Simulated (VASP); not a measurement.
# MgZn3Se3S (Pmm2) in VASP: notebook

Runs on MgZn3Se3S. Level: PBE. Tasks: single point.

Program: VASP 6.6.1. These are calculated values, not measurements. Logs are shortened: lines on timing, memory, paths and dates and some standing lists are left out, and cuts for length are marked.

### Step 1. The cell of the first run

Symmetry: Pmm2, No. 25, orthorhombic system. Conventional cell: a = 4.000 Å, b = 4.000 Å, c = 11.315 Å, α = 90.00°, β = 90.00°, γ = 90.00°. Mg (site symmetry mm2) has 2 S at 2.45 Å and 2 Se at 2.45 Å within 3.2 Å. S (site symmetry mm2) has 2 Mg at 2.45 Å and 2 Zn at 2.45 Å within 3.2 Å. Within 3.2 Å of Se (site symmetry mm2) lie 4 Zn at 2.45 Å. Se (site symmetry mm2) has 4 Zn at 2.45 Å within 3.2 Å. Within 3.2 Å of Se (site symmetry mm2) lie 2 Zn at 2.45 Å and 2 Mg at 2.45 Å. Within 3.2 Å of Zn (site symmetry mm2) lie 2 S at 2.45 Å and 2 Se at 2.45 Å. Within 3.2 Å of Zn (site symmetry mm2) lie 4 Se at 2.45 Å. Zn (site symmetry mm2) has 4 Se at 2.45 Å within 3.2 Å.

### Step 2. Single point, PBE

File INCAR:

```
PREC     = Accurate       # precision mode
ENCUT    = 520            # plane-wave cutoff, eV
EDIFF    = 1E-7           # SCF threshold, eV
ISMEAR   = 0              # smearing method
SIGMA    = 0.1            # smearing width, eV
LREAL    = F              # projectors in reciprocal space
LASPH    = T              # aspherical terms in the spheres
NELM     = 60             # most SCF steps
ALGO     = Normal         # electronic algorithm
ISIF     = 2              # what is computed and relaxed
LWAVE    = F              # write WAVECAR
LCHARG   = T              # write CHGCAR
GGA      = PE             # functional
LELF     = T              # ELF
LVHAR    = T            
NBANDS   = 41             # bands
```

File KPOINTS:

```
regular mesh
0
Gamma
  4 4 2
```

File POSCAR:

```
MgZn3Se3S
1.0
    2.8287500000      2.8287500000      0.0000000000
   -2.8287500000      2.8287500000      0.0000000000
    0.0000000000      0.0000000000     11.3150000000
Mg S Se Zn
1 1 3 3
Direct
    0.5000000000      0.5000000000      0.7500000000
    0.0000000000      0.5000000000      0.8750000000
    0.5000000000      1.0000000000      0.1250000000
    0.0000000000      0.5000000000      0.3750000000
    0.5000000000      1.0000000000      0.6250000000
    0.0000000000      0.0000000000      0.0000000000
    0.5000000000      0.5000000000      0.2500000000
    0.0000000000      0.0000000000      0.5000000000
```

Potentials or basis: VASP PAW PBE potentials, release 64 (Mg, S, Se, Zn).

Launch:

```console
$ cat potpaw_PBE.64/Mg/POTCAR potpaw_PBE.64/S/POTCAR potpaw_PBE.64/Se/POTCAR potpaw_PBE.64/Zn/POTCAR > POTCAR
$ mpirun -np 1 vasp_std > vasp.out
```

OUTCAR:

```text
PREC = Accurate
   ENCUT = 520
   EDIFF = 1E-7
   ISMEAR = 0
   LREAL = F
   LASPH = T
   NELM = 60
   ISIF = 2
   GGA = PE

 ion  position               nearest neighbor table
   1  0.500  0.500  0.750-   2 2.45   5 2.45   5 2.45   2 2.45
   2  0.000  0.500  0.875-   1 2.45   6 2.45   6 2.45   1 2.45
   3  0.500  0.000  0.125-   6 2.45   7 2.45   7 2.45   6 2.45
   4  0.000  0.500  0.375-   7 2.45   8 2.45   8 2.45   7 2.45
   5  0.500  0.000  0.625-   1 2.45   8 2.45   1 2.45   8 2.45
   6  0.000  0.000  0.000-   2 2.45   3 2.45   2 2.45   3 2.45
   7  0.500  0.500  0.250-   3 2.45   4 2.45   3 2.45   4 2.45
   8  0.000  0.000  0.500-   4 2.45   5 2.45   4 2.45   5 2.45

  LATTYP: Found a simple tetragonal cell.
 ALAT       =     4.0004566146
 C/A-ratio  =     2.8284271247

  Lattice vectors:

 A1 = (   2.8287500000,   2.8287500000,   0.0000000000)
 A2 = (  -2.8287500000,   2.8287500000,   0.0000000000)
 A3 = (   0.0000000000,   0.0000000000,  11.3150000000)

Analysis of symmetry for initial positions (statically):
=====================================================================
 Subroutine PRICEL returns:
 Original cell was already a primitive cell.

 Routine SETGRP: Setting up the symmetry group for a
 simple tetragonal supercell.

 Subroutine GETGRP returns: Found  4 space group operations
 (whereof  4 operations were pure point group operations)
 out of a pool of 16 trial point group operations.

The static configuration has the point symmetry C_2v.

Analysis of symmetry for dynamics (positions and initial velocities):
=====================================================================
 Subroutine PRICEL returns:
 Original cell was already a primitive cell.

 Routine SETGRP: Setting up the symmetry group for a
 simple tetragonal supercell.

 Subroutine GETGRP returns: Found  4 space group operations
 (whereof  4 operations were pure point group operations)
 out of a pool of 16 trial point group operations.

The dynamic configuration has the point symmetry C_2v.

 Subroutine INISYM returns: Found  4 space group operations
 (whereof  4 operations are pure point group operations),
 and found     1 'primitive' translations

----------------------------------------------------------------------------------------

                                     Primitive cell

  volume of cell :     181.0813
[... 98 lines left out ...]
   IBRION =     -1    ionic relax: 0-MD 1-quasi-New 2-CG
   NFREE  =      0    steps in history (QN), initial steepest desc. (CG)
   ISIF   =      2    stress and relaxation
   ISYM   =      2    0-nonsym 1-usesym 2-fastsym
   POTIM  = 0.5000    time-step for ionic-motion
   TEBEG  =    0.0;   TEEND  =   0.0 temperature during run
   PSTRESS=    0.0 pullay stress
   NELECT =      62.0000    total number of electrons
   NUPDOWN=      -1.0000    fix difference up-down
   EMIN   =  10.00;   EMAX   =-10.00  energy-range for DOS
   EFERMI =   0.00;   METHOD = LEGACY
   ISMEAR =     0;   SIGMA  =   0.10  broadening in eV -4-tet -1-fermi 0-gaus
   EFERMI_NEDOS =   21; number of points for ismear=-14 and -15
   IALGO  =     38    algorithm
   IMIX   =      4    mixing-type and parameters
     AMIX     =   0.40;   BMIX     =  1.00
     AMIX_MAG =   1.60;   BMIX_MAG =  1.00
  volume/ion in A,a.u.               =      22.64       152.75
  Fermi-wavevector in a.u.,A,eV,Ry     =   1.145287  2.164278 17.846508  1.311681
  Thomas-Fermi vector in A             =   2.281976
   LORBIT       =      0    0 simple, 1 ext, 2 COOP (PROOUT), +10 PAW based schemes
   GGA     = PE    functional components
   LHFCALC =     F    Hartree Fock is set to
   AEXX    =    0.0000 exact exchange contribution
   IVDW    =     0    specifies the selected vdW correction
   LEPSILON=     F    determine dielectric tensor
   LRPA    =     F    only Hartree local field effects (RPA)
 non-spin polarized calculation
 Gauss-broadening in eV      SIGMA  =   0.10
  energy-cutoff  :      520.00
  volume of cell :      181.08
 maximum number of plane-waves:      4963
 NGX is ok and might be reduce to    30
   NGX = 15   NGY = 15   NGZ = 43

 number of electron      62.0000097 magnetization

 Free energy of the ion-electron system (eV)
  ---------------------------------------------------
  ext. energy  EPLUGINS =         0.00000000
  ---------------------------------------------------
  free energy    TOTEN  =       -26.19848424 eV

  energy without entropy =      -26.19848424  energy(sigma->0) =      -26.19848424

 E-fermi :   2.0106     XC(G=0):  -9.1078

 val. band max:        1.5605133690   @ k =   0.0000   0.0000   0.0000
 cond. band min:       3.2908727129   @ k =   0.0000   0.0000   0.0000
 fundamental gap:      1.7303593439
 Fermi energy:         2.0105923440

 k-point     1 :       0.0000    0.0000    0.0000
  band No.  band energies     occupation
      1     -11.3839      2.00000
      2     -10.9388      2.00000
      3     -10.6926      2.00000
      4     -10.0830      2.00000
      5      -4.8069      2.00000
      6      -4.7585      2.00000
[... 781 lines left out ...]
     40      10.5195      0.00000
     41      10.5722      0.00000

------------------------ aborting loop because EDIFF is reached ----------------------------------------

  FORCE on cell =-STRESS in cart. coord.  units (eV):
  Direction    XX          YY          ZZ          XY          YZ          ZX
  --------------------------------------------------------------------------------------
  -------------------------------------------------------------------------------------
  Total        3.0689013      3.0689013      2.5669976     -0.2638779      0.0000000      0.0000000
  in kB       27.1531250     27.1531250     22.7123651     -2.3347478      0.0000000      0.0000000
  external PRESSURE =      25.6728717 kB  Pullay stress =       0.0000000 kB

 VOLUME and BASIS-vectors are now :
 -----------------------------------------------------------------------------
  energy-cutoff  :      520.00
  volume of cell :      181.08
      direct lattice vectors                 reciprocal lattice vectors
     2.828750000  2.828750000  0.000000000     0.176756518  0.176756518  0.000000000
    -2.828750000  2.828750000  0.000000000    -0.176756518  0.176756518  0.000000000
     0.000000000  0.000000000 11.315000000     0.000000000  0.000000000  0.088378259

 POSITION                                       TOTAL-FORCE (eV/Angst)
 -----------------------------------------------------------------------------------
      0.00000      2.82875      8.48625        -0.000000     -0.000000      0.900547
     -1.41437      1.41437      9.90062        -0.000000     -0.000000      0.526956
      1.41437      1.41437      1.41437        -0.000000     -0.000000     -0.096826
     -1.41437      1.41437      4.24313        -0.000000     -0.000000     -0.025910
      1.41437      1.41437      7.07187        -0.000000     -0.000000     -0.679465
      0.00000      0.00000      0.00000         0.000000     -0.000000     -0.590158
      0.00000      2.82875      2.82875        -0.000000     -0.000000     -0.001658
      0.00000      0.00000      5.65750         0.000000      0.000000     -0.033486
 -----------------------------------------------------------------------------------
    total drift:                               -0.000000      0.000000      0.000001

  FREE ENERGIE OF THE ION-ELECTRON SYSTEM (eV)
  ---------------------------------------------------
  free  energy   TOTEN  =       -26.1984842358 eV

  energy  without entropy=      -26.1984842358  energy(sigma->0) =      -26.19848424
```

stdout:

```text
POSCAR found type information on POSCAR MgS SeZn
 POSCAR found :  4 types and       8 ions
 scaLAPACK will be used
 LDA part: xc-table for (Slater+PW92), standard interpolation
 POSCAR, INCAR and KPOINTS ok, starting setup
 FFT: planning ... GRIDC
 FFT: planning ... GRID_SOFT
 FFT: planning ... GRID
 WAVECAR not read
 entering main loop
```

Wall time 3.8 min (1 thread of AMD EPYC 7R43 (Zen 3), shared host); peak memory 0.29 GiB.

What came out:

```yaml
Free_energy: -26.1985 eV
Pressure: 2.6 GPa
Largest_force: 0.901 eV/Å
Band_gap_on_the_k_mesh: 1.73 eV
```

Forces on the atoms (eV/Å):
```
Mg   0.000  0.000  0.901
S    0.000  0.000  0.527
Se   0.000  0.000 -0.097
Se   0.000  0.000 -0.026
Se   0.000  0.000 -0.679
Zn   0.000  0.000 -0.590
Zn   0.000  0.000 -0.002
Zn   0.000  0.000 -0.033
```

Stress tensor (GPa, compression positive):
```
 2.72 -0.23  0.00
-0.23  2.72  0.00
 0.00  0.00  2.27
```

Levels at points of the mesh, in eV from the valence-band top:
```csv
k point,band 29,band 30,band 31,band 32,band 33,band 34
"(0.00, 0.00, 0.00)",-0.07,-0.02,0.00,1.73,3.16,3.77
"(0.50, 0.00, 0.00)",-0.77,-0.68,-0.67,2.70,3.31,4.30
"(0.00, 0.50, 0.00)",-0.72,-0.68,-0.64,2.78,3.25,4.33
"(0.50, 0.50, 0.00)",-1.96,-1.95,-1.92,3.08,3.20,3.47
"(0.00, 0.00, 0.50)",-0.61,-0.20,-0.18,2.76,3.11,3.44
"(0.50, 0.00, 0.50)",-0.90,-0.69,-0.67,3.48,3.52,3.59
"(0.00, 0.50, 0.50)",-0.77,-0.68,-0.65,3.53,3.56,3.59
"(0.50, 0.50, 0.50)",-2.16,-2.13,-2.11,3.73,3.99,4.12
```

### Step 3. Single point, PBE

This run uses another cell than the first one, of 23.45 Å³/atom.

File INCAR:

```
PREC     = Accurate       # precision mode
ENCUT    = 520            # plane-wave cutoff, eV
EDIFF    = 1E-7           # SCF threshold, eV
ISMEAR   = 0              # smearing method
SIGMA    = 0.1            # smearing width, eV
LREAL    = False          # projectors in reciprocal space
LASPH    = True           # aspherical terms in the spheres
NELM     = 80             # most SCF steps
ALGO     = Normal         # electronic algorithm
ISIF     = 2              # what is computed and relaxed
LWAVE    = False          # write WAVECAR
LCHARG   = True           # write CHGCAR
GGA      = PE             # functional
LELF     = True           # ELF
LVHAR    = True         
NBANDS   = 41             # bands
```

File KPOINTS:

```
Automatic mesh
0
Gamma
  6 6 2
```

File POSCAR:

```
MgZn3Se3S
1.0
    2.8678812504      2.8678812504      0.0000000000
   -2.8574728298      2.8574728298      0.0000000000
    0.0000000000      0.0000000000     11.4457747355
Mg S Se Zn
1 1 3 3
Direct
    0.5000000000      0.5000000000      0.7605566901
    0.0000000000      0.5000000000      0.8834321065
    0.5000000000      1.0000000000      0.1211385958
    0.0000000000      0.5000000000      0.3715916923
    0.5000000000      1.0000000000      0.6221392238
    0.0000000000      0.0000000000     -0.0032561402
    0.5000000000      0.5000000000      0.2468857504
    0.0000000000      0.0000000000      0.4975120813
```

Potentials or basis: VASP PAW PBE potentials, release 64 (Mg, S, Se, Zn).

Launch:

```console
$ cat potpaw_PBE.64/Mg/POTCAR potpaw_PBE.64/S/POTCAR potpaw_PBE.64/Se/POTCAR potpaw_PBE.64/Zn/POTCAR > POTCAR
$ mpirun -np 1 vasp_std > vasp.out
```

It took 6.8 min on 1 thread of AMD EPYC 7R43 (Zen 3), shared host; peak memory 0.37 GiB.

The run converged. Its results:

| Quantity | Value |
| --- | --- |
| Free energy | -26.4165 eV |
| Pressure | 0.1 GPa |
| Largest force | 0.025 eV/Å |
| Band gap on the k mesh | 1.51 eV |

Forces on the atoms (eV/Å):
```
Mg   0.000  0.000 -0.002
S    0.000  0.000 -0.004
Se   0.000  0.000  0.014
Se   0.000  0.000 -0.006
Se   0.000  0.000  0.021
Zn   0.000  0.000 -0.025
Zn   0.000  0.000 -0.003
Zn   0.000  0.000  0.006
```

Levels at points of the mesh, in eV from the valence-band top:
```tsv
k point	band 27	band 28	band 29	band 30	band 31	band 32	band 33	band 34	band 35	band 36
(0.00, 0.00, 0.00)	-0.91	-0.90	-0.10	-0.04	0.00	1.51	3.12	3.68	3.90	4.09
(0.50, 0.00, 0.00)	-0.82	-0.77	-0.65	-0.62	-0.59	2.57	3.18	4.04	5.16	5.87
(0.00, 0.50, 0.00)	-0.83	-0.74	-0.71	-0.65	-0.65	2.70	3.11	4.20	4.92	6.10
(0.50, 0.50, 0.00)	-2.31	-2.00	-1.95	-1.86	-1.85	3.02	3.24	3.53	4.08	5.37
(0.00, 0.00, 0.50)	-0.96	-0.65	-0.62	-0.17	-0.14	2.60	2.85	3.41	3.58	3.82
(0.50, 0.00, 0.50)	-1.35	-1.25	-0.65	-0.62	-0.59	3.23	3.38	3.48	4.74	5.86
(0.00, 0.50, 0.50)	-1.30	-1.24	-0.70	-0.66	-0.65	3.42	3.45	3.47	4.58	5.99
(0.50, 0.50, 0.50)	-2.17	-2.16	-2.12	-2.10	-2.01	3.64	3.83	4.15	4.23	4.24
```
